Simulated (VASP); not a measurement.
The system is BaSr4.

```
Ba Sr
1.0
    -3.36042    3.36042    3.36042
     3.36042   -3.36042    3.36042
     3.36042    3.36042   -3.36042
Ba Sr
1 4
Direct
  0.00000 0.00000 0.00000
  0.00000 0.00000 0.50000
  0.50000 0.00000 0.00000
  0.50000 0.50000 0.50000
  0.00000 0.50000 0.00000
```

The cell was built by a generator and needn't be a form met in nature.

The cell isn't the ideal one: species swapped into the NiHg4 type (Im-3m, No. 229).

```yaml
Program: VASP 6.6.1
Task: relaxation of cell and atoms
Functional: PBE
Potentials_or_basis: VASP PAW PBE potentials, release 64 (Ba_sv, Sr_sv)
Cutoff: 600 eV
k_mesh: 4 × 4 × 4
Occupations: gaussian, width 0.1 eV
Spin: no spin polarisation
```

At the start: pressure 20.5 GPa; volume 30.36 Å³/atom.

How do energy, volume and symmetry change on relaxing?

Over 5 steps the energy falls by 1246.7 meV/atom and the volume is 68.73 Å³/atom (+126.4 %); space group Im-3m (No. 229, to 0.05 Å).

The path:
| step | energy change (eV) | largest force (eV/Å) | pressure (GPa) | volume (Å³) |
| --- | --- | --- | --- | --- |
| 1 | 0.0000 | 0.0000 | 20.50 | 151.79 |
| 2 | -5.5971 | 0.0000 | 2.61 | 254.12 |
| 3 | -6.0050 | 0.0000 | 1.34 | 288.10 |
| 4 | -6.2083 | 0.0000 | -0.37 | 364.89 |
| 5 | -6.2333 | 0.0000 | 0.04 | 343.64 |

Final structure:
```yaml
crystal:
  lattice:
    - [-4.41246, 4.41246, 4.41246]
    - [4.41246, -4.41246, 4.41246]
    - [4.41246, 4.41246, -4.41246]
  atoms:
    - { symbol: Ba, position: [0.00000, 0.00000, 0.00000] }
    - { symbol: Sr, position: [0.00000, 0.00000, 0.50000] }
    - { symbol: Sr, position: [0.50000, 0.00000, 0.00000] }
    - { symbol: Sr, position: [0.50000, 0.50000, 0.50000] }
    - { symbol: Sr, position: [0.00000, 0.50000, 0.00000] }
```

Caveat: the volume moved by over 15 % at a fixed basis, so the end points are rough.

Time and hardware: the PBE cell relaxation behind this (5 atoms in its input) took 20 min (wall time) on one MPI rank of Intel Xeon Platinum 8259CL (Skylake/Cascade Lake). The command was `mpirun -np 1 vasp_std > vasp.out`. The host was shared with other jobs.
